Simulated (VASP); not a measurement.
Level of theory: PBE GGA, VASP's PBE PAW potentials (set 64) (plane waves; VASP).

The input files of a VASP run:

INCAR:
```
# general
SYSTEM     = Cd31ClTe31
PREC       = Normal
ENCUT      = 400   # plane-wave cut-off (eV)
LREAL      = Auto   # projection in real space or not
LASPH      = T
ISYM       = 0

# electronic loop
EDIFF      = 1E-6   # SCF stop (eV)
NELM       = 100   # most electronic steps
NELMIN     = 4
ALGO       = Fast
LMAXMIX    = 4   # l cut-off of mixed one-centre charges

# smearing
ISMEAR     = 0
SIGMA      = 0.05

# functional
GGA        = PE

# spin
ISPIN      = 2   # spin-polarised
MAGMOM     = 63*0.0476
NUPDOWN    = 3

# output
LWAVE      = F
LCHARG     = F
LORBIT     = 11

# other
LHYPERFINE = T
```

File KPOINTS:
```
Automatic mesh
0
Gamma
  1 1 1
0 0 0
```

POSCAR:
```
Cd31ClTe31
1
   13.2498873591     0.0000000000     0.0000000000
    0.0000000000    13.2498873591     0.0000000000
    0.0000000000     0.0000000000    13.2498873591
Cd Te Cl
31 31 1
Direct
  0.5056233194   0.0041126628   0.0041993069
  0.7421232127   0.2421951085   0.0032140418
  0.7421204445   0.0033766935   0.2421643687
  0.0002558544   0.0012025372   0.0012186488
  0.2538897229   0.2553364001   0.0032380058
  0.4923163803   0.4934494702   0.0034622548
  0.7477021610   0.7481242676   0.0019596227
  0.2553503031   0.0038457154   0.2556248192
  0.7517386190   0.5015592546   0.2492692266
  0.4920681750   0.0040634534   0.4924964250
  0.7514627685   0.2491606404   0.5015482258
  0.7476476947   0.0020602341   0.7479733470
  0.9979109144   0.4978144403   0.0015474130
  0.2501264414   0.7499363840   0.0006198787
  0.0012603830   0.2496476454   0.2496694847
  0.2534528161   0.4933265192   0.2422593562
  0.4993783729   0.7509533974   0.2497945852
  0.9980243135   0.0015250009   0.4977871552
  0.2539844424   0.2422845059   0.4924460586
  0.4991759407   0.5017230997   0.5017996172
  0.7495375234   0.7522758917   0.4994709391
  0.2502190177   0.0009763452   0.7499191469
  0.4993665252   0.2495078486   0.7514381669
  0.7493972084   0.4994321743   0.7519119130
  0.9993945907   0.7500539515   0.2504362006
  0.0025791694   0.4995843543   0.4995607123
  0.2515391214   0.7483148743   0.4973891204
  0.9992879715   0.2503182335   0.7494057130
  0.2516192151   0.4971462785   0.7483213500
  0.5003263820   0.7500760958   0.7495272281
  0.0000844234   0.7505415251   0.7502274146
  0.6123058221   0.1347469202   0.1345321286
  0.8707078485   0.3713859510   0.1252934640
  0.8706073857   0.1252795261   0.3713082572
  0.1265940108   0.1247435075   0.1251914786
  0.3835035990   0.3636482671   0.1334916149
  0.6215578762   0.6210086029   0.1257632860
  0.8733600488   0.8750870685   0.1247706086
  0.3850221481   0.1350240843   0.3625293008
  0.8749922445   0.6249194855   0.3766638648
  0.6212672946   0.1258119696   0.6210434249
  0.8748650217   0.3766339097   0.6244759917
  0.8734088049   0.1248632108   0.8749005391
  0.1242561692   0.6235044152   0.1248350016
  0.3748504643   0.8757052800   0.1244511311
  0.1264632525   0.3743068034   0.3743610822
  0.3755563248   0.6210590800   0.3715914213
  0.6238892416   0.8763249050   0.3744559208
  0.1247259610   0.1251413166   0.6229749118
  0.3755742257   0.3713835993   0.6210553928
  0.6263166390   0.6250275512   0.6248085932
  0.8746825612   0.8758741149   0.6247117884
  0.3746291387   0.1246168164   0.8762089370
  0.6240553169   0.3746552304   0.8762660334
  0.8745951464   0.6248224684   0.8754563948
  0.1252168139   0.8753655166   0.3745709700
  0.1258855110   0.6248236799   0.6249661817
  0.3746764767   0.8751702361   0.6231582243
  0.1245063957   0.3747074880   0.8747875745
  0.3746577204   0.6236442407   0.8747210627
  0.6248262100   0.8751857537   0.8750339049
  0.1249273054   0.8752141186   0.8750782290
  0.6458035927   0.3958858792   0.3959645384
```

POTCAR, in this order: Cd Te Cl (PBE.64 set). Program: vasp_gam. Read from the step before: WAVECAR.

The supercell is sampled at Γ alone, which is coarse: total energies, pressure and levels can be off, energies of defects by several tenths of an eV.

NUPDOWN holds the cell at a high-spin moment of 3 μB. The highest filled spin-up level (2.23 eV) then lies above the lowest empty spin-down level (1.68 eV), so this is an excited state and not the defect's ground state.

Problem. What does the run give for the energy per atom (σ→0)?

Solution. 
* **energy per atom (σ→0)**: -2.356 eV/atom

### OSZICAR
```
       N       E                     dE             d eps       ncg     rms          rms(c)
DAV:   1    -0.148467216279E+03   -0.14847E+03   -0.44808E-05  1496   0.165E-02    0.128E-02
RMM:   2    -0.148467215226E+03    0.10526E-05   -0.85605E-06  1266   0.609E-03    0.608E-03
RMM:   3    -0.148467214646E+03    0.58041E-06   -0.21928E-06  1014   0.212E-03    0.308E-03
RMM:   4    -0.148467214571E+03    0.74200E-07   -0.52528E-07   885   0.100E-03
   1 F= -.14846721E+03 E0= -.14845365E+03  d E =-.271229E-01  mag=     3.0000
```

The cell is a supercell with a defect, built from CdTe (zinc blende): Cl_Te-vac_Cd.
